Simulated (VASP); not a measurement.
All values below come from PBEsol GGA, VASP's PBE PAW potentials (set 64) (plane waves; VASP).

The input files of a VASP run:

File POSCAR:
```
Zn(100) slab
1
    4.6498211730     0.0000000000     0.0000000000
    0.0000000000     2.6436575180     0.0000000000
    0.0000000000     0.0000000000    24.0657421240
Zn
8
Direct
  0.2500000000   0.5000000000   0.3535608511
  0.7500000000   0.0000000000   0.3520515148
  0.2500000000   0.0000000000   0.4520496443
  0.7500000000   0.5000000000   0.4505888713
  0.2500000000   0.5000000000   0.5494111287
  0.7500000000   0.0000000000   0.5479503557
  0.2500000000   0.0000000000   0.6479484852
  0.7500000000   0.5000000000   0.6464391489
```

**KPOINTS**
```
Automatic mesh
0
gamma
 6 10 1
```

### INCAR
```
# general
SYSTEM   =  Zn(100) slab
PREC     =  Normal
ENCUT    =  400   # plane-wave cut-off (eV)
LREAL    =  .FALSE.   # projection in real space or not
LASPH    =  .TRUE.

# electronic loop
EDIFF    =  1E-6   # SCF stop (eV)
NELM     =  100   # most electronic steps
NELMIN   =  4
ALGO     =  Normal   # blocked Davidson
LMAXMIX  =  4

# smearing
ISMEAR   =  1   # Methfessel-Paxton
SIGMA    =  0.1   # width (eV)

# functional
GGA      =  PS   # PBEsol

# output
LWAVE    =  .FALSE.
LCHARG   =  .FALSE.
LORBIT   =  11
LVHAR    =  .TRUE.

# other
LDIPOL   =  .TRUE.
IDIPOL   =  3
DIPOL    =  0.5 0.5 0.5
```

POTCAR, in this order: Zn (PBE.64 set). Program: vasp_std. Read from the step before: WAVECAR.

What VASP printed:

**OUTCAR**
```
 ion  position               nearest neighbor table
   1  0.250  0.500  0.354-   2 2.67   2 2.67   2 2.67   2 2.67   3 2.71   3 2.71
   2  0.750  0.000  0.352-   1 2.67   1 2.67   1 2.67   1 2.67   4 2.71   4 2.71
   3  0.250  0.000  0.452-   4 2.67   4 2.67   4 2.67   4 2.67   5 2.69   5 2.69   1 2.71   1 2.71
  LATTYP: Found a simple orthorhombic cell.
 ALAT       =     2.6436575180
 B/A-ratio  =     1.7588591341
 C/A-ratio  =     9.1031996241
 Subroutine PRICEL returns:
 Original cell was already a primitive cell.
 Subroutine GETGRP returns: Found  8 space group operations
The static configuration has the point symmetry C_2h.
 The point group associated with its full space group is D_2h.
The dynamic configuration has the point symmetry C_2h.
 Subroutine INISYM returns: Found  8 space group operations
 Subroutine IBZKPT returns following result:
 Found     24 irreducible k-points:

 Following reciprocal coordinates:
            Coordinates               Weight
  0.000000  0.000000  0.000000      1.000000
  0.166667  0.000000  0.000000      2.000000
  0.333333  0.000000  0.000000      2.000000
  0.500000  0.000000  0.000000      1.000000
  0.000000  0.100000  0.000000      2.000000
  0.166667  0.100000  0.000000      4.000000
  0.333333  0.100000  0.000000      4.000000
  0.500000  0.100000  0.000000      2.000000
  0.000000  0.200000  0.000000      2.000000
  0.166667  0.200000  0.000000      4.000000
  0.333333  0.200000  0.000000      4.000000
  0.500000  0.200000  0.000000      2.000000
  0.000000  0.300000  0.000000      2.000000
  0.166667  0.300000  0.000000      4.000000
  0.333333  0.300000  0.000000      4.000000
  0.500000  0.300000  0.000000      2.000000
  0.000000  0.400000  0.000000      2.000000
  0.166667  0.400000  0.000000      4.000000
  0.333333  0.400000  0.000000      4.000000
  0.500000  0.400000  0.000000      2.000000
...
```

**OSZICAR**
```
       N       E                     dE             d eps       ncg     rms          rms(c)
DAV:   1    -0.116699600428E+02   -0.11670E+02   -0.20303E-05  2994   0.170E-01    0.867E-03
DAV:   2    -0.116699588309E+02    0.12120E-05   -0.89211E-06  3041   0.136E-01    0.133E-03
DAV:   3    -0.116699590495E+02   -0.21862E-06   -0.25594E-06  1904   0.131E-02    0.110E-03
DAV:   4    -0.116699590651E+02   -0.15621E-07   -0.31704E-07  1595   0.539E-03
   1 F= -.11669959E+02 E0= -.11670212E+02  d E =0.760277E-03
```

**OUTCAR**
```
------------------------ aborting loop because EDIFF is reached ----------------------------------------
  FORCE on cell =-STRESS in cart. coord.  units (eV):
  Direction    XX          YY          ZZ          XY          YZ          ZX
  --------------------------------------------------------------------------------------
  Total       -4.8819971     -4.3882603     -0.5058825      0.0000000      0.0000000      0.0000000
  in kB      -26.4403623    -23.7663376     -2.7398044      0.0000000      0.0000000      0.0000000
  external PRESSURE =     -17.6488348 kB  Pullay stress =       0.0000000 kB
  volume of cell :      295.83
      direct lattice vectors                 reciprocal lattice vectors
     4.649821173  0.000000000  0.000000000     0.215062034  0.000000000  0.000000000
     0.000000000  2.643657518  0.000000000     0.000000000  0.378263823  0.000000000
     0.000000000  0.000000000 24.065742124     0.000000000  0.000000000  0.041552843
 POSITION                                       TOTAL-FORCE (eV/Angst)
 -----------------------------------------------------------------------------------
      1.16246      1.32183      8.50870        -0.000000     -0.000000     -0.013090
      3.48737      0.00000      8.47238        -0.000000      0.000000      0.017494
      1.16246      0.00000     10.87891         0.000000      0.000000     -0.004230
      3.48737      1.32183     10.84376        -0.000000     -0.000000     -0.000476
      1.16246      1.32183     13.22199         0.000000      0.000000      0.000476
      3.48737      0.00000     13.18683        -0.000000      0.000000      0.004230
      1.16246      0.00000     15.59336         0.000000      0.000000     -0.017494
      3.48737      1.32183     15.55704        -0.000000      0.000000      0.013090
 -----------------------------------------------------------------------------------
    total drift:                                0.000000      0.000000      0.000000
  FREE ENERGIE OF THE ION-ELECTRON SYSTEM (eV)
  ---------------------------------------------------
  free  energy   TOTEN  =       -11.6699590651 eV

  energy  without entropy=      -11.6707193422  energy(sigma->0) =      -11.67021249

 total charge

# of ion       s       p       d       tot
------------------------------------------
    1        0.609   0.418   9.717  10.744
    2        0.610   0.416   9.717  10.743
    3        0.613   0.472   9.721  10.805
    4        0.613   0.471   9.721  10.805
    5        0.613   0.471   9.721  10.805
    6        0.613   0.472   9.721  10.805
    7        0.610   0.416   9.717  10.743
    8        0.609   0.418   9.717  10.744
--------------------------------------------------
tot          4.892   3.552  77.751  86.196
```
(Selected blocks of OUTCAR.)

The cell is a thin slab with vacuum, built from Zn (hcp): (100) face. Its atoms no longer sit as in hcp: the puckered layers of that face have flattened into four nearly flat, almost hexagonal layers. The energy and forces belong to this changed structure, not to an hcp Zn(100) surface.
